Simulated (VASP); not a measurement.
OSZICAR of a VASP run on NiAl (CsCl type):

**OSZICAR**
```
       N       E                     dE             d eps       ncg     rms          rms(c)
DAV:   1     0.355154447496E+02    0.35515E+02   -0.48573E+03  4368   0.110E+03
DAV:   2    -0.913770840597E+01   -0.44653E+02   -0.42370E+02  4334   0.188E+02
DAV:   3    -0.101759314225E+02   -0.10382E+01   -0.10311E+01  5116   0.375E+01
DAV:   4    -0.101915150260E+02   -0.15584E-01   -0.15580E-01  5038   0.417E+00
DAV:   5    -0.101919521891E+02   -0.43716E-03   -0.43715E-03  4966   0.696E-01    0.969E+00
DAV:   6    -0.113938333620E+02   -0.12019E+01   -0.37184E+01  4762   0.105E+02    0.122E+01
DAV:   7    -0.927804962496E+01    0.21158E+01   -0.11501E+01  4768   0.640E+01    0.103E+00
DAV:   8    -0.927026147788E+01    0.77881E-02   -0.25886E-01  4982   0.603E+00    0.915E-01
DAV:   9    -0.925992635992E+01    0.10335E-01   -0.44004E-02  5020   0.344E+00    0.997E-02
DAV:  10    -0.925981213294E+01    0.11423E-03   -0.69317E-04  4746   0.381E-01    0.473E-02
DAV:  11    -0.925980772122E+01    0.44117E-05   -0.31568E-05  5168   0.708E-02    0.110E-02
DAV:  12    -0.925980665237E+01    0.10688E-05   -0.15635E-06  3120   0.123E-02    0.441E-03
DAV:  13    -0.925980607258E+01    0.57979E-06   -0.12681E-06  2208   0.189E-02
   1 F= -.92598061E+01 E0= -.92596619E+01  d E =-.432422E-03
```

Problem. Which electronic solver shows in the log?

Solution. It is blocked Davidson (ALGO = Normal, or the opening steps of other solvers). The INCAR had ALGO = Normal.

Problem. How was spin treated?

Solution. Without spin polarisation: there is no mag entry.

Problem. Can the final energy be trusted as converged?

Solution. The run converged. It stopped with EDIFF = 1E-6, NELM = 100 (PBE GGA + U (Dudarev), plane waves, VASP's PBE PAW potentials (set 64)).

The compound is NiAl in the CsCl type structure. The cell was not relaxed at this level: it is strained from cubic to orthorhombic (2.863, 2.967 and 2.964 Å), and atoms are displaced from their ideal sites. The run is one of a series of settings (LDAU = .TRUE., LDAUJ = 0 0, LDAUL = -1 2, LDAUTYPE = 2, LDAUU = 0 2.0 against the base run), some of them coarse on purpose. The run is not spin-polarised, so no magnetic state was tried. The electron count is odd and the run is not spin-polarised, which forces a metal.
